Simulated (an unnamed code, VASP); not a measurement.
**BAs (honeycomb BAs bilayer, AA'): VASP beside the unnamed code**

Aim: how closely do two programs agree when they are given the same cell, functional and k mesh? The cell is taken from a series of runs on this material, whose earlier steps may have relaxed, scaled, displaced or heated it; both programs get it as it stands.

Main program and level: unnamed code; plane waves, with VASP 6.6.1 beside it; PBE with D3(BJ).

## 1. The starting structure

The cell holds 4 atoms: 2 As and 2 B. Cell: a = 3.372 Å, b = 3.372 Å, c = 22.037 Å, α = 90.0°, β = 90.0°, γ = 120.0°. Vacuum lies along c.

## 2. VASP: single point, PBE with D3(BJ)

With cell and atoms fixed, the geometry can't cause a difference; cores, projectors, grids and the points listed under the comparison can.

Lines of VASP's logs that name or quote its potential files are left out.

INCAR reads:

```
SYSTEM = BAs
PREC = Accurate
ENCUT = 420
EDIFF = 1E-06
NELM = 120
ISMEAR = -1
SIGMA = 0.02585
LREAL = .FALSE.
ALGO = Normal
GGA = PE
IVDW = 12
NBANDS = 14
LORBIT = 11
LWAVE = .FALSE.
LCHARG = .FALSE.
ISIF = 2
LDIPOL = .TRUE.
IDIPOL = 3
DIPOL = 0.5 0.5 0.5
LVHAR = .TRUE.
LASPH = .TRUE.
GGA_COMPAT = .FALSE.
EFERMI = MIDGAP
NELMDL = -8
```

POSCAR reads:

```
BAs
1.0
    3.3718932118      0.0000000000      0.0000000000
   -1.6859466059      2.9201451803      0.0000000000
    0.0000000000      0.0000000000     22.0374012423
As B
2 2
Direct
    0.6666666666      0.3333333332      0.4086314359
    0.3333333332      0.6666666666      0.5913685641
    0.3333333332      0.6666666666      0.4083966118
    0.6666666666      0.3333333332      0.5916033882
```

KPOINTS reads:

```
Automatic mesh
0
Gamma
18 18 1
0 0 0
```

The projector-augmented-wave data sets are As and B (PBE family, release 64).

The run is started by

```
> mpirun -np 1 vasp_std
```

Numbers of over 12 decimals in the logs are rounded to 6 here.

Output:

```text
[banner, memory and clock lines left out]
running    1 mpi-ranks, on    1 nodes
 distrk:  each k-point on    1 cores,    1 groups
 distr:  one band on    1 cores,    1 groups

 POSCAR found type information on POSCAR AsB
 POSCAR found :  2 types and       4 ions
 LDA part: xc-table for (Slater+PW92), standard interpolation
 POSCAR, INCAR and KPOINTS ok, starting setup
 FFT: planning ... GRIDC
 FFT: planning ... GRID_SOFT
 FFT: planning ... GRID
 WAVECAR not read
 entering main loop
       N       E                     dE             d eps       ncg     rms          rms(c)
DAV:   1     0.911031330088E+02    0.91103E+02   -0.46115E+03  1036   0.692E+02
DAV:   2    -0.128874167812E+02   -0.10399E+03   -0.96179E+02  1652   0.143E+02
DAV:   3    -0.224340551130E+02   -0.95466E+01   -0.94409E+01  1330   0.525E+01
DAV:   4    -0.226373944663E+02   -0.20334E+00   -0.20278E+00  1364   0.886E+00
DAV:   5    -0.226434903420E+02   -0.60959E-02   -0.60909E-02  1442   0.144E+00
DAV:   6    -0.226437018113E+02   -0.21147E-03   -0.21144E-03  1428   0.272E-01
DAV:   7    -0.226437108342E+02   -0.90229E-05   -0.90232E-05  1456   0.490E-02
DAV:   8    -0.226437112130E+02   -0.37874E-06   -0.37819E-06  1322   0.970E-03    0.707E+00
DAV:   9    -0.214101949028E+02    0.12335E+01   -0.22278E+00  1366   0.867E+00    0.355E+00
DAV:  10    -0.212862656887E+02    0.12393E+00   -0.34541E-01  1452   0.320E+00    0.153E+00
DAV:  11    -0.212476921046E+02    0.38574E-01   -0.80019E-02  1422   0.148E+00    0.313E-01
DAV:  12    -0.212467130562E+02    0.97905E-03   -0.41285E-03  1430   0.362E-01    0.140E-01
DAV:  13    -0.212458023552E+02    0.91070E-03   -0.15737E-03  1348   0.217E-01    0.596E-02
DAV:  14    -0.212455696738E+02    0.23268E-03   -0.33015E-04  1330   0.105E-01    0.392E-02
[...]
DAV:  18    -0.212466281099E+02   -0.55351E-04   -0.34644E-06  1254   0.948E-03    0.460E-03
DAV:  19    -0.212466588690E+02   -0.30759E-04   -0.33471E-06  1210   0.629E-03    0.428E-03
DAV:  20    -0.212466635122E+02   -0.46431E-05   -0.70319E-08  1034   0.123E-03    0.172E-03
DAV:  21    -0.212466794181E+02   -0.15906E-04   -0.12019E-06  1092   0.395E-03    0.245E-03
DAV:  22    -0.212466824397E+02   -0.30216E-05   -0.57858E-08  1010   0.110E-03    0.100E-03
DAV:  23    -0.212466863751E+02   -0.39354E-05   -0.10548E-07   836   0.142E-03    0.430E-04
DAV:  24    -0.212466874165E+02   -0.10414E-05   -0.22786E-08   998   0.643E-04    0.732E-05
DAV:  25    -0.212466875900E+02   -0.17349E-06   -0.32094E-09   992   0.247E-04
   1 F= -.21942033E+02 E0= -.21942033E+02  d E =-.211181E-07
```

From OUTCAR (step 2):

```text
ion  position               nearest neighbor table
   1  0.667  0.333  0.409-   3 1.95   3 1.95   3 1.95
   2  0.333  0.667  0.591-   4 1.95   4 1.95   4 1.95
   3  0.333  0.667  0.408-   1 1.95   1 1.95   1 1.95
   4  0.667  0.333  0.592-   2 1.95   2 1.95   2 1.95

  LATTYP: Found a hexagonal cell.
 ALAT       =     3.3718932118
 C/A-ratio  =     6.5356165982

 Subroutine GETGRP returns: Found 12 space group operations
 (whereof 12 operations were pure point group operations)

The static configuration has the point symmetry D_3d.

 Found     37 irreducible k-points:

   k-points           NKPTS =     37   k-points in BZ     NKDIM =     37   number of bands    NBANDS=     14

   dimension x,y,z NGX =    24 NGY =   24 NGZ =  150
   dimension x,y,z NGXF=    48 NGYF=   48 NGZF=  300

   ENCUT  =  420.0 eV  30.87 Ry    5.56 a.u.   5.63  5.63 36.82*2*pi/ulx,y,z

   NELECT =      16.0000    total number of electrons

 k-points in reciprocal lattice and weights: Automatic mesh
   0.00000000  0.00000000  0.00000000       0.003
   0.05555556 -0.00000000  0.00000000       0.019
   0.11111111 -0.00000000  0.00000000       0.019
   0.16666667 -0.00000000  0.00000000       0.019
   0.22222222 -0.00000000  0.00000000       0.019
   0.27777778  0.00000000  0.00000000       0.019
   0.33333333 -0.00000000  0.00000000       0.019
   0.38888889 -0.00000000  0.00000000       0.019
   0.44444444 -0.00000000  0.00000000       0.019
[...]
0.33333333  0.27777778  0.00000000       0.037
   0.33333333  0.33333333  0.00000000       0.006

 dipolmoment           0.000000      0.000000     -0.000000 electrons x Angstroem

 average (electrostatic) potential at core
       1 -56.7856       2 -56.7856       3 -35.3283       4 -35.3283

 E-fermi :  -1.8667

 k-point     1 :       0.0000    0.0000    0.0000
  band No.  band energies     occupation
    ...
      4      -5.7548      2.00000
      5      -3.7686      2.00000
      6      -3.7686      2.00000
      7      -3.7319      2.00000
      8      -3.7319      2.00000
      9       1.3811      0.00000
     10       1.5550      0.00000
     11       1.7687      0.00000
     12       2.0898      0.00000
     13       2.5776      0.00000
    ...

 k-point     2 :       0.0556   -0.0000    0.0000
  band No.  band energies     occupation
    ...
      4      -5.7066      2.00000
      5      -4.0708      2.00000
      6      -4.0288      2.00000
      7      -3.8676      2.00000
      8      -3.8301      2.00000
      9       1.4354      0.00000
     10       1.6707      0.00000
     11       1.8507      0.00000
     12       2.1407      0.00000
     13       2.6807      0.00000
    ...

 k-point     3 :       0.1111   -0.0000    0.0000
  band No.  band energies     occupation
    ...
      4      -5.5630      2.00000
      5      -4.8263      2.00000
      6      -4.7748      2.00000
      7      -4.1289      2.00000
      8      -4.0892      2.00000
      9       1.5798      0.00000
     10       1.6662      0.00000
     11       1.8135      0.00000
     12       2.2883      0.00000
     13       3.0092      0.00000
    ...

 Edisp (eV)   -0.69535

  Total       0.39326     0.39326    -0.01029     0.00000     0.00000    -0.00000
  in kB       2.90369     2.90369    -0.07601     0.00000     0.00000    -0.00000
  external pressure =        1.91 kB  Pullay stress =        0.00 kB

  energy-cutoff  :      420.00
  volume of cell :      216.99
      direct lattice vectors                 reciprocal lattice vectors
     3.371893212  0.000000000  0.000000000     0.296569297  0.171224364  0.000000000
    -1.685946606  2.920145180  0.000000000     0.000000000  0.342448727  0.000000000
     0.000000000  0.000000000 22.037401242     0.000000000  0.000000000  0.045377401

 POSITION                                       TOTAL-FORCE (eV/Angst)
 -----------------------------------------------------------------------------------
      1.68595      0.97338      9.00517        -0.000000     -0.000000      0.000543
     -0.00000      1.94676     13.03223        -0.000000      0.000000     -0.000543
     -0.00000      1.94676      9.00000         0.000000      0.000000     -0.001703
      1.68595      0.97338     13.03740        -0.000000     -0.000000      0.001703
 -----------------------------------------------------------------------------------
    total drift:                                0.000000      0.000000     -0.000000

  FREE ENERGIE OF THE ION-ELECTRON SYSTEM (eV)
  ---------------------------------------------------
  free  energy   TOTEN  =       -21.9420333681 eV

  energy  without entropy=      -21.9420333470  energy(sigma->0) =      -21.94203336

 vacuum level on the upper side and lower side of the slab         2.690         2.690

 total charge
# of ion       s       p       d       tot
------------------------------------------
    1        1.167   1.719   0.072   2.958
    2        1.167   1.719   0.072   2.958
    3        0.684   1.165   0.000   1.849
    4        0.684   1.165   0.000   1.849
--------------------------------------------------
tot          3.702   5.767   0.144   9.614

[... 3 further parts left out ...]
```

## 3. The unnamed code: single point, PBE with D3(BJ)

The unnamed code runs on its default PAW (the set named soft_2) files.

The same cell, functional, mesh and smearing now go to the unnamed code, which takes its cutoff from its data sets.

input.yaml reads:

```yaml
crystal:
  lattice:
    - [3.3718932118, 0.0, 0.0]
    - [-1.6859466059, 2.9201451803, 0.0]
    - [0.0, 0.0, 22.0374012423]
  atoms:
    - { symbol: As, position: [0.6666666667, 0.3333333333, 0.4086314359] }
    - { symbol: B, position: [0.3333333333, 0.6666666667, 0.4083966118] }
    - { symbol: As, position: [0.3333333333, 0.6666666667, 0.5913685641] }
    - { symbol: B, position: [0.6666666667, 0.3333333333, 0.5916033882] }
kpoints:
  mp_grid: { grid: [18, 18, 1] }
  band_path:
    path: [[0, 0, 0], [0.5, 0, 0], [0.33333333, 0.33333333, 0], [0, 0, 0]]
    npoints: 16
hamiltonian:
  xc: pbe
  dispersion: d3bj
scf:
  occupations: { method: fermi_dirac, width: 0.02585 }
  convergence: { dr2_threshold: 1.0e-10 }
efield:
  axis: 3
  dipole_correction: true
  ramp_position: 0.97
  ramp_width: 0.06
  amplitude: 0
output:
  dos: { projected: true, e_range: [-6, 5] }
  write_potential: true
  write_density: true
  volumetric_format: npy
  elf: true
```

The run is started by

```
> dft run input.yaml --threads 2 --pin off --max-ram 3072MiB --backend cpu --events-out ev --progress --plain --runs-dir out
```

Output:

```text
Engine: dft, aarch64-unknown-linux-gnu
Pseudopotentials: kind: paw
Pseudopotential: As, paw, valence charge 15, recommended cutoff 420 eV (normal), As.paw
Pseudopotential: B, paw, valence charge 3, recommended cutoff 420 eV (normal), B.paw
Functional definition: PBE
  parameter kappa = 0.804
  parameter beta = 0.066725
  exchange = pbe_x(kappa = kappa, mu = beta*pi^2/3)
  correlation = pbe_c(beta = beta)
Crystal: 4 atoms, lattice volume = 216.989 Å³
Basis set: ecut = 420 eV, 4261 PW (Γ)
Bands: 22, of which v1, the nominal top of the filled ones, is band 18 counted from 1 (17 counted from 0)
Symmetry: 6 space group operations
k-points: 37 of 324 (time reversal used)
Non-local potential: As, projectors of the file, l = 0: 2, l = 1: 2, l = 2: 3, l = 3: 1
Non-local potential: B, projectors of the file, l = 0: 2, l = 1: 2, l = 2: 1
PAW form: soft (Blöchl's): semilocal exchange-correlation on the pseudo side does not see the compensation charge
PAW one-centre angular grid: As, 590 points (default); XC on 64 Gauss nodes
PAW one-centre angular grid: B, 110 points (default); XC on 64 Gauss nodes
Initial density: superposition of atomic densities (neutral atoms: chi_scale 0, normalization atom), corrected by the library's trained network
Initial wavefunctions: pseudopotential atomic-orbital guess
Functional: x = pbe(κ = 0.804, μ = 0.219515), c = pbe(β = 0.066725)
SCF iter   1: F=—  HF=-10023.344713 eV  |F-HF|=—  |Δ(HF+E_count)|=         —  Δρ=1.67e-3  dr2=9.16e-3  ethr=1.77e-3  p=0.000 e·Å  D=7.88e-14 V/Å  ΔV_dip=-0.00 eV  dr2_dipole=4.87e-10  V_vac-E_F(+/−)=4.50/4.50 eV  ⟨swp⟩=6.8  Hψ=4161  notcnv=0
efield: sawtooth ramp at fractional position 0.9700 (set: `efield.ramp_position`, or a place that a band, a saddle search or an elastic batch's reference lends), width 0.0600; the density the first Hamiltonian is built on has a dipole p = 0.000 e·Å; the dipole correction subtracts the counter field D = 7.88e-14 V/Å, which shifts the + side's vacuum level by -0.00 eV against the − side's; the planar-averaged density in the ramp window peaks in size at 1.8e-5 e/Å³
preconditioner: auto → none  [insulator: Δε(μ)=0.756 eV  Ē_g=9.570 eV  σ=0.026 eV  W_gap=1.00  n_scr=14 (ndim 8)  ℏωp=10.1 eV  f_vac=0.636  D(μ)=0.00/eV (n_scr^D=0)  ε∞_Penn≈2.1]
SCF iter   2: F=—  HF=-10023.346866 eV  |F-HF|=—  |Δ(HF+E_count)|=   2.15e-3  Δρ=7.94e-4  dr2=3.91e-3  ethr=2.54e-5  p=-0.000 e·Å  D=-1.42e-5 V/Å  ΔV_dip=0.00 eV  dr2_dipole=3.52e-9  V_vac-E_F(+/−)=4.61/4.61 eV  ⟨swp⟩=3.4  Hψ=1761  notcnv=0
SCF iter   3: F=—  HF=-10023.346577 eV  |F-HF|=—  |Δ(HF+E_count)|=   2.89e-4  Δρ=4.22e-4  dr2=4.48e-4  ethr=1.09e-5  p=0.000 e·Å  D=9.50e-6 V/Å  ΔV_dip=-0.00 eV  dr2_dipole=9.45e-10  V_vac-E_F(+/−)=4.55/4.55 eV  ⟨swp⟩=2.3  Hψ=1149  notcnv=0
SCF iter   4: F=—  HF=-10023.347027 eV  |F-HF|=—  |Δ(HF+E_count)|=   4.50e-4  Δρ=1.92e-4  dr2=6.43e-5  ethr=1.24e-6  p=-0.000 e·Å  D=-9.95e-6 V/Å  ΔV_dip=0.00 eV  dr2_dipole=1.29e-9  V_vac-E_F(+/−)=4.56/4.56 eV  ⟨swp⟩=2.2  Hψ=1058  notcnv=0
SCF iter   5: F=—  HF=-10023.347120 eV  |F-HF|=—  |Δ(HF+E_count)|=   9.30e-5  Δρ=3.49e-5  dr2=1.60e-6  ethr=1.78e-7  p=0.000 e·Å  D=9.85e-6 V/Å  ΔV_dip=-0.00 eV  dr2_dipole=1.32e-9  V_vac-E_F(+/−)=4.56/4.56 eV  ⟨swp⟩=2.0  Hψ=1152  notcnv=0
SCF iter   6: F=—  HF=-10023.347108 eV  |F-HF|=—  |Δ(HF+E_count)|=   1.22e-5  Δρ=1.39e-5  dr2=5.64e-7  ethr=4.45e-9  p=-0.000 e·Å  D=-4.82e-5 V/Å  ΔV_dip=0.00 eV  dr2_dipole=3.00e-8  V_vac-E_F(+/−)=4.56/4.56 eV  ⟨swp⟩=2.0  Hψ=1512  notcnv=0
SCF iter   7: F=—  HF=-10023.347108 eV  |F-HF|=—  |Δ(HF+E_count)|=   3.82e-7  Δρ=4.73e-6  dr2=7.03e-8  ethr=1.57e-9  p=0.000 e·Å  D=3.76e-5 V/Å  ΔV_dip=-0.00 eV  dr2_dipole=1.85e-8  V_vac-E_F(+/−)=4.56/4.56 eV  ⟨swp⟩=2.0  Hψ=1480  notcnv=0
SCF iter   8: F=—  HF=-10023.347108 eV  |F-HF|=—  |Δ(HF+E_count)|=   1.00e-8  Δρ=3.02e-6  dr2=6.00e-8  ethr=1.95e-10  p=-0.000 e·Å  D=-4.03e-5 V/Å  ΔV_dip=0.00 eV  dr2_dipole=2.10e-8  V_vac-E_F(+/−)=4.56/4.56 eV  ⟨swp⟩=2.0  Hψ=1481  notcnv=0
SCF iter   9: F=—  HF=-10023.347108 eV  |F-HF|=—  |Δ(HF+E_count)|=   1.67e-8  Δρ=1.41e-6  dr2=2.45e-9  ethr=1.67e-10  p=0.000 e·Å  D=2.69e-7 V/Å  ΔV_dip=-0.00 eV  dr2_dipole=1.18e-12  V_vac-E_F(+/−)=4.56/4.56 eV  ⟨swp⟩=2.0  Hψ=984  notcnv=0
SCF iter  10: F=-10023.347108 eV  HF=-10023.347108 eV  |F-HF|=2.44e-10  |Δ(HF+E_count)|=   3.70e-9  Δρ=1.03e-7  dr2=1.76e-11  ethr=1.00e-12  p=0.000 e·Å  D=7.66e-8 V/Å  ΔV_dip=-0.00 eV  dr2_dipole=9.18e-14  V_vac-E_F(+/−)=4.56/4.56 eV  ⟨swp⟩=2.2  Hψ=2663  notcnv=0
SCF 1 converged in 10 iterations: F = -10023.347108 eV  dr2 = 1.76e-11
  greatest PAW one-centre occupation: 0.999 electrons in one spin orbital (limit 2), on the As atom at site 2 (counted from 0), in its partial waves of l = 2
NSCF: frozen V_eff on 49 k-points
efield: sawtooth ramp at fractional position 0.9700 (kept from the solve that this one continues, or follows in the run), width 0.0600; the density the first Hamiltonian is built on has a dipole p = 0.000 e·Å; the dipole correction subtracts the counter field D = 7.66e-8 V/Å, which shifts the + side's vacuum level by -0.00 eV against the − side's; the planar-averaged density in the ramp window peaks in size at 6.7e-8 e/Å³
WARN: The output density's exchange-correlation potential varies sharply where the density is thin. Do not read a vacuum level from v_tot or v_xc, or from such a field of the output density. On a cell that repeats whose density bears no net charge and no dipole along the vacuum's axis use v_es (v_loc + v_h of the components); under efield.dipole_correction with no amplitude use v_es + v_field, which holds any externa [...]
SCF converged after 10 iterations
Free energy (F): -10023.347108 eV
Harris-Foulkes:  -10023.347108 eV  (|F-HF|=2.44e-10)
Internal energy: -10023.347108 eV  (E = F + TS)
E sigma→0 (E₀):  -10023.347108 eV
Entropy (-TS):   -0.000000 eV (-0.000 meV/atom)
Fermi energy:    -0.610980 eV
Dipole field:    D = -0.000000 V/Å  (p = -0.000000 e·Å, saw-weighted, corrected)
Work function:   Φ+ = 4.5588 eV   Φ− = 4.5588 eV
Levels:          The Fermi level and band energies are counted from a zero that moves with the ramp; work functions are not
--- Per-component energies (eV) ---
  E_band       = -842.273210
  E_kinetic    = 299.559256
  E_local      = -24393.101340  (includes V_loc(G=0)·N_el)
  E_nonlocal   = -1315.092239
  E_hartree    = 12171.494626
  E_xc         = -219.825403
  E_vxc        = -231.040434  (∫ρ·V_xc dr)
  E_paw        = -3830.311295  (= ΣΔE_a)
  E_vpaw       = 454.412159  (= ΣTr[D̂ρ^β])
  E_aug_tail   = 0.000008  (compensation charges beyond the density's cutoff)
  E_efield     = 0.000000  (sawtooth field / dipole correction)
  E_vefield    = 0.000000  (∫n·V_field dr)
  E_ewald      = 7264.624697
  E_disp       = -0.695416  (pairwise vdW)
  E_smearing   = -0.000000  (= −TS)
  E_closure    = 0.000000  (closes the sum)
  Σ components = -10023.347108   (vs F -10023.347108, Δ=0.00e0)
--- Band table (eV; the first three rows and the last of 37) ---
  k-point 0: bands = [... 14 lower, -2.5217, -2.5217, -2.4853, -2.4853, 2.6423, 2.7966, 3.0065, 3.3458]
  k-point 1: bands = [... 14 lower, -2.8238, -2.7821, -2.6205, -2.5832, 2.6967, 2.9150, 3.0925, 3.3969]
  k-point 2: bands = [... 14 lower, -3.5788, -3.5276, -2.8812, -2.8416, 2.8413, 2.9166, 3.0625, 3.5455]
  k-point 36: bands = [... 14 lower, -7.0508, -6.9679, -1.1289, -1.1289, -0.0900, -0.0899, 4.7277, 5.7030]
```

The job ended after 25 s (2 threads of Arm Neoverse N1, shared host; peak memory 0.49 GiB).

The column dr2 measures how far the density is from self-consistency, as an energy; F and HF (Harris–Foulkes) agree once it is small.

## 4. Side by side

Known differences besides the potentials themselves: the data sets hold 36 valence electrons in the unnamed code (on its default PAW (the set named soft_2) files) and 16 in VASP. Total energies have different zeros and are not compared.

Both answers:

```
              quantity  unnamed  VASP  difference
gap on the k mesh (eV)   0.780  0.770      +0.010
```

A gap on the mesh is an upper bound, since the band edges may lie between its points. Where the cell holds vacuum, a pressure given here is an average over it and none of the material.

## 5. Results

| Property | Result |
| --- | --- |
| difference in gap on the k mesh (single point, PBE with D3(BJ)) | 0.0095 eV |

**Reading.** The difference in gap on the k mesh is 0.0095 eV (single point, PBE with D3(BJ)), within the 0.08 eV picked in this series as the mark of a large difference. The data sets hold unlike numbers of valence electrons (36 in the unnamed code and 16 in VASP), so part of the differences may come from the potentials. Such differences can come from data sets, numerical settings and the points named under the comparisons, not from the functional's error against experiment.

[Lines on the potential files, build, host, timing and source positions are cut from VASP's logs without a mark.]

[Logs are printed without paths, hosts, clocks, repeated set-up lines and the standing remarks that a program may print on its own settings, such as how far it seeks lower states.]

[Hosts, paths, dates, database ids (printed as entryN), source tags and the programs' standing remarks are cut or masked in the printed files.]

[VASP runs that did not converge can be left out without a line of their own.]
